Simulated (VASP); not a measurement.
# CdCl₂: screened Coulomb integrals of an active space by constrained RPA

CdCl₂, molecule in box, 3 atoms in the cell. PBE, constrained RPA for the effective Coulomb interaction; PAW potentials Cl_GW, Cd_GW (PBE set).

Room added around the molecule (Å): 8; Target states: HOMO-1 to LUMO+2; Empty bands asked for: 354; Cutoff of the response function (eV): 80.

## Input

INCAR.step1:
```
SYSTEM = CdCl2
  ENCUT = 350
  PREC = Accurate
  ISMEAR = -1
  SIGMA = 0.02
  LASPH = .True.
  EDIFF = 1E-7
  GGA = PE
  ALGO = Normal
  NELM = 150
  LWAVE = .True.
  LCHARG = .False.
```

INCAR.step2, as INCAR.step1 but for:
```
- NELM = 150
+ NELM = 40
+ NELMIN = 12
+ NBANDS = 367
+ LOPTICS = .True.
```

INCAR.step3:
```
  ENCUT = 350
  PREC = Accurate
  ISMEAR = -1
  SIGMA = 0.02
  LASPH = T
  GGA = PE
  ALGO = CRPA
  NBANDS = 368
  ENCUTGW = 80
  PRECFOCK = Fast
  LOCALIZED_BASIS = BLOCH
  LWAVE = F
  LCHARG = F
  NCRPA_BANDS = 12 13 14 15 16
  NTARGET_STATES = 12 13 14 15 16
```

KPOINTS:
```
k-points
0
Gamma
  1 1 1
```

POSCAR:
```
CdCl2
1.0
   11.0600000000      0.0000000000      0.0000000000
    0.0000000000     10.7000000000      0.0000000000
    0.0000000000      0.0000000000      9.9600000000
Cl Cd
2 1
Direct
    0.6384674500      0.6262383200      0.5981827300
    0.3615325500      0.3737616800      0.4018172700
    0.4999774000      0.5000327100      0.4999899600
```

Commands (each step's output is kept before the next begins):
```
cat potpaw_PBE.64/Cl_GW/POTCAR potpaw_PBE.64/Cd_GW/POTCAR > POTCAR
cp INCAR.step1 INCAR
mpirun -np 4 vasp_std > vasp.out
cp INCAR.step2 INCAR
mpirun -np 4 vasp_std > vasp.out
cp INCAR.step3 INCAR
mpirun -np 4 vasp_std > vasp.out
```

## Result

- Screened Coulomb integral, mean over all pairs of target states (eV): 5.67
- Bare Coulomb integral, mean over all pairs (eV): 6.60

Target levels:

| Band | Energy (eV) | Occupation |
|---|---|---|
| 12 | -7.06 | 1.00 |
| 13 | -7.06 | 1.00 |
| 14 | -2.58 | 0.00 |
| 15 | -0.90 | 0.00 |
| 16 | -0.89 | 0.00 |

Screened density-density integrals (eV):

| Band | 12 | 13 | 14 | 15 | 16 |
|---|---|---|---|---|---|
| 12 | 6.82 | 6.21 | 5.72 | 5.19 | 5.37 |
| 13 | 6.21 | 6.82 | 5.71 | 5.33 | 5.22 |
| 14 | 5.72 | 5.71 | 5.92 | 5.56 | 5.60 |
| 15 | 5.19 | 5.33 | 5.56 | 5.88 | 5.30 |
| 16 | 5.37 | 5.22 | 5.60 | 5.30 | 5.96 |

Screened exchange integrals (eV):

| Band | 12 | 13 | 14 | 15 | 16 |
|---|---|---|---|---|---|
| 12 | 6.82 | 0.30 | 0.14 | 0.03 | 0.21 |
| 13 | 0.30 | 6.82 | 0.14 | 0.21 | 0.03 |
| 14 | 0.14 | 0.14 | 5.92 | 0.50 | 0.50 |
| 15 | 0.03 | 0.21 | 0.50 | 5.88 | 0.31 |
| 16 | 0.21 | 0.03 | 0.50 | 0.31 | 5.96 |

Bare density-density integrals (eV):

| Band | 12 | 13 | 14 | 15 | 16 |
|---|---|---|---|---|---|
| 12 | 8.81 | 8.07 | 6.72 | 5.62 | 5.83 |
| 13 | 8.07 | 8.81 | 6.71 | 5.79 | 5.65 |
| 14 | 6.72 | 6.71 | 7.00 | 6.38 | 6.43 |
| 15 | 5.62 | 5.79 | 6.38 | 6.79 | 6.13 |
| 16 | 5.83 | 5.65 | 6.43 | 6.13 | 6.90 |

Limits: bands 12 and 13 have equal energies, and equal levels are mixed arbitrarily, so single integrals with them aren't fixed.

VASP 6.6.1 took 190 s on 4 cores (Intel Xeon Platinum 8259CL @ 2.50GHz (Skylake/Cascade Lake)), a shared host.
